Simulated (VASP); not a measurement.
Here is the system:

```xyz
3
Lattice="0.0000 3.2385 3.2385 3.2385 0.0000 3.2385 3.2385 3.2385 0.0000" Properties=species:S:1:pos:R:3 pbc="T T T"
Mg     1.6193     1.6193     1.6193
Mg     4.8578     4.8578     4.8578
Si     0.0000     0.0000     0.0000
```

The numbers are results of PBE GGA, VASP's PBE PAW potentials (set 64) (plane waves; VASP), not measurements. Numerical set-up: 400 eV cut-off, 6×6×6 Γ-centred mesh, Gaussian smearing of 0.010 eV, potentials Mg Si.

Give the stress tensor in GPa (positive for a compressed cell).

```
-2.70   0.00   0.00
 0.00  -2.70   0.00
 0.00   0.00  -2.70
```
The pressure is its mean diagonal, -2.70 GPa.

The compound is Mg2Si in the antifluorite structure. The cell was not relaxed at this level. The run is one of a series of settings (SIGMA = 0.01 against the base run), some of them coarse on purpose.
